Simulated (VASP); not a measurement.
These are PBEsol GGA, VASP's PBE PAW potentials (set 64) (plane waves; VASP 6.6.1) values and carry that method's errors.

Input for VASP

INCAR:
```
SYSTEM  =  MoSe2
PREC  =  Accurate; ENCUT  =  300; LREAL  =  .FALSE.
LASPH  =  .TRUE.
EDIFF  =  1E-6; NELM  =  100; ALGO  =  Normal
LMAXMIX  =  4
ISMEAR  =  -1; SIGMA  =  0.01
GGA  =  PS
ISIF  =  2
LWAVE  =  .FALSE.; LCHARG  =  .FALSE.
```

File POSCAR:
```
MoSe2
12.930
  0.1272235112  -0.2203576179   0.0000000000
  0.1272235112   0.2203576179   0.0000000000
  0.0000000000   0.0000000000   1.0000000000
Mo Se
2 4
Cart
  0.1272235112   0.0734526862   0.2500000000
  0.1272235112  -0.0734526862   0.7500000000
  0.1272235112   0.0734526862   0.8790000000
  0.1272235112  -0.0734526862   0.3790000000
  0.1272235112  -0.0734526862   0.1210000000
  0.1272235112   0.0734526862   0.6210000000
```

**KPOINTS**
```
Automatic mesh
0
Gamma
5 5 1
0 0 0
```

POTCAR, in this order: Mo_sv Se (PBE.64 set). Program: vasp_std.

At this cut-off the stress carries a Pulay error, which pulls relaxed volumes low.

Problem. What does the run give for the energy per atom (σ→0), pressure?

Solution. 
```json
{
  "energy per atom (σ→0)": "-7203 meV/atom",
  "pressure": "-1.30 GPa"
}
```

**OSZICAR**
```
...
DAV:   8    -0.432197640544E+02    0.38742E+00   -0.17976E+00   408   0.638E+00    0.167E+00
DAV:   9    -0.432202310634E+02   -0.46701E-03   -0.12444E-01   397   0.168E+00    0.953E-01
DAV:  10    -0.432159388650E+02    0.42922E-02   -0.26743E-02   385   0.957E-01    0.140E-01
DAV:  11    -0.432160831388E+02   -0.14427E-03   -0.99124E-04   396   0.154E-01    0.604E-02
DAV:  12    -0.432160494494E+02    0.33689E-04   -0.30307E-04   393   0.995E-02    0.185E-02
DAV:  13    -0.432160562680E+02   -0.68187E-05   -0.25274E-05   340   0.245E-02    0.978E-03
DAV:  14    -0.432160570585E+02   -0.79045E-06   -0.71019E-06   374   0.121E-02
   1 F= -.43216057E+02 E0= -.43216057E+02  d E =-.176166E-14
```

The structure is a typed MoSe2 crystal (P6_3/mmc). The cell was not relaxed at this level. The k-mesh is coarse (spacing up to 0.49 per Å, 2π included), so the numbers may not be converged in it.
